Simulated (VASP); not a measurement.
Input for VASP

INCAR:
```
SYSTEM = Be2C
PREC = Accurate
ENCUT = 520
EDIFF = 1E-6
NELM = 100
ALGO = Normal
LREAL = .FALSE.
LASPH = .TRUE.
ISMEAR = 0
SIGMA = 0.05
GGA = PE
LWAVE = .FALSE.
LCHARG = .FALSE.
ISIF = 2
IBRON = 2
NSW = 10
POTIM = 0.5
ISYM = 0
```

### KPOINTS
```
Automatic mesh
0
Gamma
7 7 7
0 0 0
```

File POSCAR:
```
Be2C
1
    0.0000000000     2.1700000000     2.1700000000
    2.1700000000     0.0000000000     2.1700000000
    2.1700000000     2.1700000000     0.0000000000
Be C
2 1
Direct
  0.2338709677   0.2661290323   0.2891705069
  0.7500000000   0.7500000000   0.7500000000
  0.0000000000   0.0000000000   0.0000000000
```

POTCAR, in this order: Be C (PBE.64 set). Program: vasp_std.

The run wrote:

Task: Read input and log: which fault does this run have?
A) IBRION is misspelt, so VASP ignores the line and takes its default
B) LEPSILON was set for a metal
C) the mesh has unequal divisions along equivalent axes and breaks the lattice's symmetry
D) NSW is too small for the relaxation to finish

Result: A, IBRION is misspelt, so VASP ignores the line and takes its default. The run ends without an error. Against the sound run, the energy per atom (σ→0) rises by 0.030 eV/atom; the pressure goes up by 1.43 GPa.

To mend it, set IBRION = 2, set NSW = 40, set EDIFFG = -0.01, remove IBRON, remove POTIM, remove ISYM.

The mended run (PBE GGA, plane waves, VASP's PBE PAW potentials (set 64)) converges, and its OSZICAR ends with
```
   6 F= -.17453661E+02 E0= -.17453661E+02  d E =-.189178E-04
```

The compound is Be2C in the antifluorite structure. The cell was not relaxed at this level, atoms are displaced from their ideal sites.
